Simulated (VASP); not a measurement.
VASP inputs for In2AsN (ordered alloy on wurtzite lattice)

INCAR

```
NSW = 0
IBRION = -1
NELM = 120
LWAVE = .FALSE.
SIGMA = 0.02
PREC = Accurate
NBANDS = 26
ENCUT = 520
EDIFF = 1E-7
LREAL = .FALSE.
LCHARG = .FALSE.
GGA = PE
LASPH = .TRUE.
ISIF = 2
ISMEAR = -1
```

KPOINTS

```
KPOINTS created by Atomic Simulation Environment
0
Gamma
12 12 4
0 0 0
```

KPOINTS_OPT

```
special points
7
Reciprocal
0.0000000000 0.0000000000 0.0000000000 1
0.5000000000 0.0000000000 0.0000000000 1
0.3333333333 0.3333333333 0.0000000000 1
0.0000000000 0.0000000000 0.5000000000 1
0.5000000000 0.0000000000 0.5000000000 1
0.3333333333 0.3333333333 0.5000000000 1
0.1000000000 0.1000000000 0.0000000000 1
```

POSCAR

```
N  As In
 1.0000000000000000
     3.8857293493771543   -0.0000000000285401   -0.0000000000000000
    -1.9428646746638607    3.3651403288056647    0.0000000000000000
    -0.0000000000000000    0.0000000000000000    6.5723245705124862
 N   As  In
   1   1   2
Cartesian
  1.9428646746968166  1.1217134429161946  0.0125932239359037
  0.0000000000164777  2.2434268858609294  3.2195882793001593
  1.9428646746968166  1.1217134429161946  4.4186322507149374
  0.0000000000164777  2.2434268858609294  0.5645919591896078
```

VASP ran with the recommended PBE PAW datasets (36 valence electrons in the cell).

Task: Estimate the main results of this run.

Result: gap between bands v and c -0.45 eV (bands overlap: a metal); least direct gap 0.00 eV; pressure 2.8 GPa; largest force 0.12 eV/Å.

Band v is the last that the valence electrons fill when counted band by band, and c is the next. Levels in eV from the top of v:

```json
{"point": "Γ", "v−1": "-1.52", "v": "0.00", "c": "0.00", "c+1": "2.08"}
{"point": "M", "v−1": "-2.98", "v": "-1.33", "c": "0.94", "c+1": "1.99"}
{"point": "K", "v−1": "-3.46", "v": "-3.10", "c": "2.06", "c+1": "2.27"}
{"point": "A", "v−1": "-0.29", "v": "-0.09", "c": "-0.09", "c+1": "2.19"}
{"point": "L", "v−1": "-2.53", "v": "-1.61", "c": "0.56", "c+1": "1.41"}
{"point": "H", "v−1": "-2.83", "v": "-2.06", "c": "1.74", "c+1": "2.11"}
```

Timing: the PBE single point behind this (4 atoms in its input) needed 3 min of wall time on one MPI rank of Intel Xeon Platinum 8488C. The command was `mpirun -np 1 vasp_std`. The host was shared with other jobs, which can slow a run.
